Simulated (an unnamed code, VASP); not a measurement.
# Cross-check of Te2Mo (2H-MoTe2 3 layers, 2H (AA')) between VASP and the unnamed code, part 2 of 2

Aim: how closely do two programs agree when they are given the same cell, functional and k mesh? The cell is taken from a series of runs on this material, whose earlier steps may have relaxed, scaled, displaced or heated it; both programs get it as it stands.

VASP 6.6.1 and the unnamed code.

So far: Starting point; the unnamed code: single point, PBE with D3(BJ); VASP: single point, PBE with D3(BJ).

### 3. VASP: single point, PBE with D3(BJ) (continued)

Level of this step: PBE with D3(BJ), no spin polarisation; plane waves and PAW (Te, Mo_sv) (VASP).

Numbers of over 12 decimals in the logs are rounded to 6 here.

From OUTCAR (step 3):

```text
ion  position               nearest neighbor table
   1  0.333  0.667  0.255-   7 2.72   7 2.72   7 2.72   2 3.64
   2  0.333  0.667  0.358-   7 2.72   7 2.72   7 2.72   1 3.64
   3  0.000  0.000  0.449-   8 2.72   8 2.72   8 2.72   4 3.63
   4  0.000  0.000  0.551-   8 2.72   8 2.72   8 2.72   3 3.63
   5  0.333  0.667  0.642-   9 2.72   9 2.72   9 2.72   6 3.64
   6  0.333  0.667  0.745-   9 2.72   9 2.72   9 2.72   5 3.64
   7  0.000  0.000  0.306-   1 2.72   1 2.72   1 2.72   2 2.72   2 2.72   2 2.72
   8  0.333  0.667  0.500-   3 2.72   4 2.72   3 2.72   4 2.72   3 2.72   4 2.72
   9  0.000  0.000  0.694-   6 2.72   6 2.72   6 2.72   5 2.72   5 2.72   5 2.72

  LATTYP: Found a hexagonal cell.
 ALAT       =     3.4990520848
 C/A-ratio  =    10.0983611016

 Subroutine GETGRP returns: Found 12 space group operations
 (whereof 12 operations were pure point group operations)

The static configuration has the point symmetry D_3h.

 Found     37 irreducible k-points:

   k-points           NKPTS =     37   k-points in BZ     NKDIM =     37   number of bands    NBANDS=     48

   dimension x,y,z NGX =    24 NGY =   24 NGZ =  240
   dimension x,y,z NGXF=    48 NGYF=   48 NGZF=  480

   ENCUT  =  400.0 eV  29.40 Ry    5.42 a.u.   5.71  5.71 57.62*2*pi/ulx,y,z

   NELECT =      78.0000    total number of electrons

 k-points in reciprocal lattice and weights: Automatic mesh
   0.00000000  0.00000000  0.00000000       0.003
   0.05555556  0.00000000  0.00000000       0.019
   0.11111111  0.00000000  0.00000000       0.019
   0.16666667  0.00000000  0.00000000       0.019
   0.22222222 -0.00000000  0.00000000       0.019
   0.27777778  0.00000000  0.00000000       0.019
   0.33333333  0.00000000  0.00000000       0.019
   0.38888889  0.00000000  0.00000000       0.019
   0.44444444 -0.00000000  0.00000000       0.019
[...]
0.33333333  0.27777778  0.00000000       0.037
   0.33333333  0.33333333  0.00000000       0.006

 dipolmoment           0.000000      0.000000     -0.000000 electrons x Angstroem

 average (electrostatic) potential at core
       1 -91.2910       2 -91.3158       3 -91.3261       4 -91.3261       5 -91.3158
       6 -91.2910       7 -78.5309       8 -78.5321       9 -78.5309

 E-fermi :   3.4103

 k-point     1 :       0.0000    0.0000    0.0000
  band No.  band energies     occupation
    ...
     35       2.0533      2.00000
     36       2.0533      2.00000
     37       2.0856      2.00000
     38       2.9869      2.00000
     39       3.0568      2.00000
     40       5.9536      0.00000
     41       5.9536      0.00000
     42       6.0126      0.00000
     43       6.0126      0.00000
     44       6.1034      0.00000
    ...

 k-point     2 :       0.0556    0.0000    0.0000
  band No.  band energies     occupation
    ...
     35       2.0287      2.00000
     36       2.1212      2.00000
     37       2.1478      2.00000
     38       3.0110      2.00000
     39       3.0232      2.00000
     40       5.7577      0.00000
     41       5.8124      0.00000
     42       5.9028      0.00000
     43       5.9585      0.00000
     44       5.9884      0.00000
    ...

 k-point     3 :       0.1111    0.0000    0.0000
  band No.  band energies     occupation
    ...
     35       1.9702      2.00000
     36       2.1808      2.00000
     37       2.1915      2.00000
     38       2.8889      2.00000
     39       2.9738      2.00000
     40       5.4146      0.00000
     41       5.4166      0.00000
     42       5.4649      0.00000
     43       5.4687      0.00000
     44       5.5465      0.00000
    ...

 Edisp (eV)   -4.50875

  Total      -0.30089    -0.30089    -0.21324     0.00000     0.00000    -0.00000
  in kB      -1.28671    -1.28671    -0.91188     0.00000     0.00000    -0.00000
  external pressure =       -1.16 kB  Pullay stress =        0.00 kB

  energy-cutoff  :      400.00
  volume of cell :      374.66
      direct lattice vectors                 reciprocal lattice vectors
     3.499052085  0.000000000  0.000000000     0.285791688  0.165001908  0.000000000
    -1.749526042  3.030267995  0.000000000     0.000000000  0.330003815  0.000000000
     0.000000000  0.000000000 35.334691466     0.000000000  0.000000000  0.028300799

 POSITION                                       TOTAL-FORCE (eV/Angst)
 -----------------------------------------------------------------------------------
     -0.00000      2.02018      9.00000         0.000000     -0.000000     -0.014532
     -0.00000      2.02018     12.63550         0.000000      0.000000      0.015438
      0.00000      0.00000     15.85092         0.000000      0.000000     -0.014685
      0.00000      0.00000     19.48377         0.000000      0.000000      0.014685
     -0.00000      2.02018     22.69919         0.000000      0.000000     -0.015438
     -0.00000      2.02018     26.33469         0.000000     -0.000000      0.014532
      0.00000      0.00000     10.81673         0.000000      0.000000     -0.000248
     -0.00000      2.02018     17.66735        -0.000000      0.000000     -0.000000
      0.00000      0.00000     24.51796         0.000000      0.000000      0.000248
 -----------------------------------------------------------------------------------
    total drift:                                0.000001     -0.000000     -0.000000

  FREE ENERGIE OF THE ION-ELECTRON SYSTEM (eV)
  ---------------------------------------------------
  free  energy   TOTEN  =       -58.4225923696 eV

  energy  without entropy=      -58.4225923400  energy(sigma->0) =      -58.42259235

 vacuum level on the upper side and lower side of the slab         7.704         7.704

 total charge
# of ion       s       p       d       tot
------------------------------------------
    1        1.384   1.984   0.062   3.430
    2        1.387   1.977   0.066   3.431
    3        1.387   1.977   0.066   3.431
    4        1.387   1.977   0.066   3.431
    5        1.387   1.977   0.066   3.431
    6        1.384   1.984   0.062   3.430
    7        2.254   6.148   3.989  12.392
    8        2.255   6.148   3.993  12.396
    9        2.254   6.148   3.989  12.392
--------------------------------------------------
tot         15.081  30.321  12.361  57.763

[... 3 further parts left out ...]
```

This run has no spin polarisation, so a moment on Mo, if there is one, isn't seen.

### 4. Differences

Known differences besides the potentials themselves: the data sets hold 138 valence electrons in the unnamed code (on its default PAW (the set named soft_2) files) and 78 in VASP; the cutoff is 420 eV in the unnamed code and 400 eV in VASP. Total energies have different zeros and are not compared.

The two programs side by side:

```
              quantity  unnamed  VASP  difference
gap on the k mesh (eV)   0.737  0.731      +0.006
```

A gap on the mesh is an upper bound, since the band edges may lie between its points. Where the cell holds vacuum, a pressure given here is an average over it and none of the material.

### 5. Outcome

```yaml
difference_in_gap_on_the_k_mesh_single_point_pbe_with_d3_bj: 0.0057 eV
```

The difference in gap on the k mesh is 0.0057 eV (single point, PBE with D3(BJ)), within the 0.08 eV picked in this series as the mark of a large difference. The data sets hold unlike numbers of valence electrons (138 in the unnamed code and 78 in VASP), so part of the differences may come from the potentials. How closely two codes agree says nothing of how well the functional describes the real material.

Wall times of the underlying runs (Te2Mo, 9 atoms, k-mesh 18×18×1), on shared hosts:

| program | run | level | cutoff | hardware | wall time |
| --- | --- | --- | --- | --- | --- |
| VASP | SCF | PBE+D3(BJ) | 400 eV | 2 MPI ranks of AMD EPYC 7R43 (Zen 3) | not given |
| unnamed code | SCF, bands and DOS | PBE-D3(BJ) | 420 eV | 4 threads of Arm Neoverse V2 | 73 s |

[Lines on the potential files, build, host, timing and source positions are cut from VASP's logs without a mark.]

[Logs are printed without paths, hosts, clocks, repeated set-up lines and the standing remarks that a program may print on its own settings, such as how far it seeks lower states.]

[Hosts, paths, dates, database ids (printed as entryN), source tags and the programs' standing remarks are cut or masked in the printed files.]

[VASP runs that did not converge can be left out without a line of their own.]
